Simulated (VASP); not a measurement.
# H12SO8 in VASP: notebook

The runs below take H12SO8 through single point, molecular dynamics, with PBE+D3(BJ).

Program: VASP 6.6.1. These are calculated values, not measurements. Logs are shortened: lines on timing, memory, paths and dates and some standing lists are left out, and cuts for length are marked.

## (1) The cell of the first run

The cell holds an amorphous packing of atoms, 21 atoms: a = 5.879 Å, b = 5.879 Å, c = 5.879 Å, α = 90.00°, β = 90.00°, γ = 90.00°.

## (2) Single point, PBE+D3(BJ)

The input, INCAR:

```
SYSTEM = H12SO8
PREC = Accurate ; ENCUT = 520
EDIFF = 1E-6 ; ISMEAR = -1
SIGMA = 0.02 ; LREAL = .FALSE.
LASPH = .TRUE. ; NELM = 120
ALGO = Normal ; ISIF = 2
LWAVE = .FALSE. ; LCHARG = .TRUE.
GGA = PE ; IVDW = 12
LELF = .TRUE. ; LVHAR = .TRUE.
NBANDS = 49 ; GGA_COMPAT = .FALSE.
```

The input, KPOINTS:

```
regular mesh
0
G
  1 1 1
  0 0 0
```

The input, POSCAR:

```
H12SO8
1.0
    5.8790600000      0.0000000000      0.0000000000
    0.0000000000      5.8790600000      0.0000000000
    0.0000000000      0.0000000000      5.8790600000
O H S
8 12 1
Direct
    0.8909927778      0.6346933013      0.9114212136
    0.0984511129      0.0555871177      0.0941987325
    0.2385245260      0.6549686515      0.3123288417
    0.5073430106      0.4125659544     -0.0141859413
    0.5577252146     -0.0839249812      0.7905685603
    0.1624579440      0.3335397155      0.6896850857
    0.6678788786      0.8771130079      0.2840760258
    0.7546954785      1.2445697101      0.4660779104
    0.9517677996      0.7691365626      0.9731487687
    1.0103145741      0.5273632179      0.8748167224
    0.1353107470      0.1811514086     -0.0216191024
    0.2494616486      0.0489023755      0.1397332227
    0.3163430889      0.5174806857      0.2849605209
    0.3502090470      0.6888005906      0.4464829412
    0.6745636207      0.4530145976     -0.0002891619
    0.4410909227      0.5649202424     -0.0188125313
    0.5564324909      0.0172306457      0.9174255748
    0.6260864832     -0.2210047184      0.8157596623
    0.0704194208      0.3315325919      0.5428078638
    0.3146251271      0.2627460853      0.6696988974
    0.7955693597      1.0008572799      0.4639857392
```

Potentials or basis: VASP PAW PBE potentials, release 64 (O, H, S).

Started as:

```console
cat potpaw_PBE.64/O/POTCAR potpaw_PBE.64/H/POTCAR potpaw_PBE.64/S/POTCAR > POTCAR
mpirun -np 1 vasp_gam > vasp.out
```

OUTCAR:

```text
SYSTEM = H12SO8
   PREC = Accurate
   ENCUT = 520
   EDIFF = 1E-6
   ISMEAR = -1
   LREAL = .FALSE.
   LASPH = .TRUE.
   NELM = 120
   ISIF = 2
   GGA = PE
   IVDW = 12
 IVDW          = 12

 ion  position               nearest neighbor table
   1  0.891  0.635  0.911-   9 0.94  10 0.97
   2  0.098  0.056  0.094-  12 0.93  11 1.03
   3  0.239  0.655  0.312-  13 0.94  14 1.05
   4  0.507  0.413  0.986-  16 0.98  15 1.01
   5  0.558  0.916  0.791-  18 0.91  17 0.95
   6  0.162  0.334  0.690-  20 0.99  19 1.02
   7  0.668  0.877  0.284-  21 1.49
   8  0.755  0.245  0.466-  21 1.45
   9  0.952  0.769  0.973-   1 0.94
  10  0.010  0.527  0.875-   1 0.97
  11  0.135  0.181  0.978-   2 1.03
  12  0.249  0.049  0.140-   2 0.93
  13  0.316  0.517  0.285-   3 0.94
  14  0.350  0.689  0.446-   3 1.05
  15  0.675  0.453  1.000-   4 1.01
  16  0.441  0.565  0.981-   4 0.98
  17  0.556  0.017  0.917-   5 0.95
  18  0.626  0.779  0.816-   5 0.91
  19  0.070  0.332  0.543-   6 1.02
  20  0.315  0.263  0.670-   6 0.99
  21  0.796  0.001  0.464-   8 1.45   7 1.49

  LATTYP: Found a simple cubic cell.
 ALAT       =     5.8790600000

  Lattice vectors:

 A1 = (   5.8790600000,   0.0000000000,   0.0000000000)
 A2 = (   0.0000000000,   5.8790600000,   0.0000000000)
 A3 = (   0.0000000000,   0.0000000000,   5.8790600000)

Analysis of symmetry for initial positions (statically):
=====================================================================
 Subroutine PRICEL returns:
 Original cell was already a primitive cell.

 Routine SETGRP: Setting up the symmetry group for a
 simple cubic supercell.

 Subroutine GETGRP returns: Found  1 space group operations
 (whereof  1 operations were pure point group operations)
 out of a pool of 48 trial point group operations.

The static configuration has the point symmetry C_1 .

Analysis of symmetry for dynamics (positions and initial velocities):
=====================================================================
 Subroutine PRICEL returns:
 Original cell was already a primitive cell.

 Routine SETGRP: Setting up the symmetry group for a
 simple cubic supercell.

 Subroutine GETGRP returns: Found  1 space group operations
 (whereof  1 operations were pure point group operations)
 out of a pool of 48 trial point group operations.

The dynamic configuration has the point symmetry C_1 .

 Subroutine INISYM returns: Found  1 space group operations
 (whereof  1 operations are pure point group operations),
 and found     1 'primitive' translations

----------------------------------------------------------------------------------------

                                     Primitive cell

  volume of cell :     203.2000

  direct lattice vectors                    reciprocal lattice vectors
     5.879060000  0.000000000  0.000000000     0.170095219  0.000000000  0.000000000
     0.000000000  5.879060000  0.000000000     0.000000000  0.170095219  0.000000000
     0.000000000  0.000000000  5.879060000     0.000000000  0.000000000  0.170095219

  length of vectors
     5.879060000  5.879060000  5.879060000     0.170095219  0.170095219  0.170095219

  position of ions in fractional coordinates (direct lattice)
     0.890992778  0.634693301  0.911421214
     0.098451113  0.055587118  0.094198732
     0.238524526  0.654968651  0.312328842
     0.507343011  0.412565954  0.985814059
     0.557725215  0.916075019  0.790568560
     0.162457944  0.333539716  0.689685086
[... 13 lines left out ...]
     0.314625127  0.262746085  0.669698897
     0.795569360  0.000857280  0.463985739

  ion indices of the primitive-cell ions
   primitive index   ion index
                 1           1
                 2           2
                 3           3
                 4           4
                 5           5
                 6           6
[... 13 lines left out ...]
                20          20
                21          21

----------------------------------------------------------------------------------------

 KPOINTS: regular mesh

Automatic generation of k-mesh.
 Grid dimensions read from file:
 generate k-points for:    1    1    1

 Generating k-lattice:

  Cartesian coordinates                     Fractional coordinates (reciprocal lattice)
     0.170095219  0.000000000  0.000000000     1.000000000  0.000000000  0.000000000
     0.000000000  0.170095219  0.000000000     0.000000000  1.000000000  0.000000000
     0.000000000  0.000000000  0.170095219     0.000000000  0.000000000  1.000000000

  Length of vectors
     0.170095219  0.170095219  0.170095219

  Shift w.r.t. Gamma in fractional coordinates (k-lattice)
     0.000000000  0.000000000  0.000000000

 Subroutine IBZKPT returns following result:
 ===========================================

 Found      1 irreducible k-points:

 Following reciprocal coordinates:
            Coordinates               Weight
  0.000000  0.000000  0.000000      1.000000
   k-points           NKPTS =      1   k-points in BZ     NKDIM =      1   number of bands    NBANDS=     49
   number of dos      NEDOS =    301   number of ions     NIONS =     21
   total plane-waves  NPLWV = 110592
   dimension x,y,z NGX =    48 NGY =   48 NGZ =   48
   dimension x,y,z NGXF=    96 NGYF=   96 NGZF=   96
   ions per type =               8  12   1
   NGX,Y,Z   is equivalent  to a cutoff of  13.57, 13.57, 13.57 a.u.
   NGXF,Y,Z  is equivalent  to a cutoff of  27.15, 27.15, 27.15 a.u.
 SYSTEM =  H12SO8
   PREC   = accura    normal or accurate (medium, high low for compatibility)
   ISTART =      0    job   : 0-new  1-cont  2-samecut
   ICHARG =      2    charge: 1-file 2-atom 10-const
   ISPIN  =      1    spin polarized calculation?
   LNONCOLLINEAR =      F non collinear calculations
   LSORBIT =      F    spin-orbit coupling
   LASPH  =      T    aspherical Exc in radial PAW
   ENCUT  =  520.0 eV  38.22 Ry    6.18 a.u.  10.93 10.93 10.93*2*pi/ulx,y,z
   NELM   =    120;   NELMIN=  2; NELMDL= -5     # of ELM steps
   EDIFF  = 0.1E-05   stopping-criterion for ELM
   LREAL  =      F    real-space projection
   EDIFFG = 0.1E-04   stopping-criterion for IOM
   NSW    =      0    number of steps for IOM
   IBRION =     -1    ionic relax: 0-MD 1-quasi-New 2-CG
   NFREE  =      0    steps in history (QN), initial steepest desc. (CG)
   ISIF   =      2    stress and relaxation
   ISYM   =      2    0-nonsym 1-usesym 2-fastsym
   POTIM  = 0.5000    time-step for ionic-motion
   TEBEG  =    0.0;   TEEND  =   0.0 temperature during run
   PSTRESS=    0.0 pullay stress
   NELECT =      66.0000    total number of electrons
   NUPDOWN=      -1.0000    fix difference up-down
   EMIN   =  10.00;   EMAX   =-10.00  energy-range for DOS
   EFERMI =   0.00;   METHOD = LEGACY
   ISMEAR =    -1;   SIGMA  =   0.02  broadening in eV -4-tet -1-fermi 0-gaus
   EFERMI_NEDOS =   21; number of points for ismear=-14 and -15
   IALGO  =     38    algorithm
   IMIX   =      4    mixing-type and parameters
     AMIX     =   0.40;   BMIX     =  1.00
     AMIX_MAG =   1.60;   BMIX_MAG =  1.00
  volume/ion in A,a.u.               =       9.68        65.30
  Fermi-wavevector in a.u.,A,eV,Ry     =   1.125334  2.126574 17.230111  1.266377
  Thomas-Fermi vector in A             =   2.262011
   LORBIT       =      0    0 simple, 1 ext, 2 COOP (PROOUT), +10 PAW based schemes
   GGA     = PE    functional components
   LHFCALC =     F    Hartree Fock is set to
   AEXX    =    0.0000 exact exchange contribution
   IVDW    =    12    specifies the selected vdW correction
   LEPSILON=     F    determine dielectric tensor
   LRPA    =     F    only Hartree local field effects (RPA)
 non-spin polarized calculation
  energy-cutoff  :      520.00
  volume of cell :      203.20
 maximum number of plane-waves:      2725
 NGX is ok and might be reduce to    42
   NGX = 21   NGY = 21   NGZ = 21

 number of electron      66.0000002 magnetization

 Free energy of the ion-electron system (eV)
  ---------------------------------------------------
  ext. energy  EPLUGINS =         0.00000000
  ---------------------------------------------------
  free energy    TOTEN  =      -103.06193835 eV

  energy without entropy =     -103.06193835  energy(sigma->0) =     -103.06193835

 E-fermi :  -1.7681     XC(G=0):  -7.7337

 val. band max:       -2.2822546453   @ k =   0.0000   0.0000   0.0000
 cond. band min:       0.9077499090   @ k =   0.0000   0.0000   0.0000
 fundamental gap:      3.1900045543
 Fermi energy:        -1.7681121003

 k-point     1 :       0.0000    0.0000    0.0000
  band No.  band energies     occupation
      1     -23.5296      2.00000
      2     -22.0166      2.00000
      3     -21.3176      2.00000
      4     -21.0309      2.00000
      5     -20.9785      2.00000
      6     -20.7540      2.00000
[... 37 lines left out ...]
     44       8.2093      0.00000
     45       8.3270      0.00000
 [bands above 45 left out]

------------------------ aborting loop because EDIFF is reached ----------------------------------------

 Edisp (eV)   -1.05190

 E8    (eV) :    -0.2412

  FORCE on cell =-STRESS in cart. coord.  units (eV):
  Direction    XX          YY          ZZ          XY          YZ          ZX
  --------------------------------------------------------------------------------------
  -------------------------------------------------------------------------------------
  Total       1.99311     5.45095    -0.95885    -2.63747    -0.13002    -1.27115
  in kB      15.71510    42.97927    -7.56024   -20.79572    -1.02520   -10.02265
  external pressure =       17.04 kB  Pullay stress =        0.00 kB

 VOLUME and BASIS-vectors are now :
 -----------------------------------------------------------------------------
  energy-cutoff  :      520.00
  volume of cell :      203.20
      direct lattice vectors                 reciprocal lattice vectors
     5.879060000  0.000000000  0.000000000     0.170095219  0.000000000  0.000000000
     0.000000000  5.879060000  0.000000000     0.000000000  0.170095219  0.000000000
     0.000000000  0.000000000  5.879060000     0.000000000  0.000000000  0.170095219

 POSITION                                       TOTAL-FORCE (eV/Angst)
 -----------------------------------------------------------------------------------
      5.23820      3.73140      5.35830        -1.277701     -1.423761     -0.718963
      0.57880      0.32680      0.55380        -1.347198      2.026573     -2.167011
      1.40230      3.85060      1.83620         1.336164      1.514635      2.893368
      2.98270      2.42550      5.79566         0.913164     -0.049906      0.267706
      3.27890      5.38566      4.64780        -2.646443      3.054967     -2.412863
      0.95510      1.96090      4.05470        -0.013438     -0.466048     -0.995616
[... 13 lines left out ...]
      1.84970      1.54470      3.93720        -0.839489      0.593831     -0.112531
      4.67720      0.00504      2.72780        -0.810355     -0.708655     -1.797701
 -----------------------------------------------------------------------------------
    total drift:                               -0.000323      0.000318      0.001092

  FREE ENERGIE OF THE ION-ELECTRON SYSTEM (eV)
  ---------------------------------------------------
  free  energy   TOTEN  =      -104.1138363917 eV

  energy  without entropy=     -104.1138363917  energy(sigma->0) =     -104.11383639
```

Wall time 24 s (1 thread of Intel Xeon 6975P-C (Granite Rapids), shared host); peak memory 0.3 GiB.

Results:

```
Free energy                : -104.1138 eV
Pressure                   : 1.7 GPa
Largest force              : 4.707 eV/Å
Band gap on the k mesh     : 3.19 eV
Dispersion energy per atom : -0.050 eV
```

Forces in eV/Å, atoms in the order of the input:
```
O   -1.278 -1.424 -0.719
O   -1.347  2.027 -2.167
O    1.336  1.515  2.893
O    0.913 -0.050  0.268
O   -2.646  3.055 -2.413
O   -0.013 -0.466 -0.996
O    0.859  0.732  1.361
O    0.001  0.233  0.186
H    1.185  1.552  1.066
H    0.570 -0.037 -0.466
H   -1.406 -0.966  0.456
H    2.596 -1.173  1.612
H    0.544 -2.079 -1.259
H   -1.931  0.460 -1.599
H   -0.976 -0.129  0.007
H   -0.243 -0.247  0.063
H    0.364  0.286  0.975
H    2.129 -3.187  1.177
H    0.993  0.013  1.464
H   -0.839  0.594 -0.113
S   -0.810 -0.709 -1.798
```

Caveat: the k points lie up to 1.07 Å⁻¹ apart.

(Continued in part 2 of 2.)
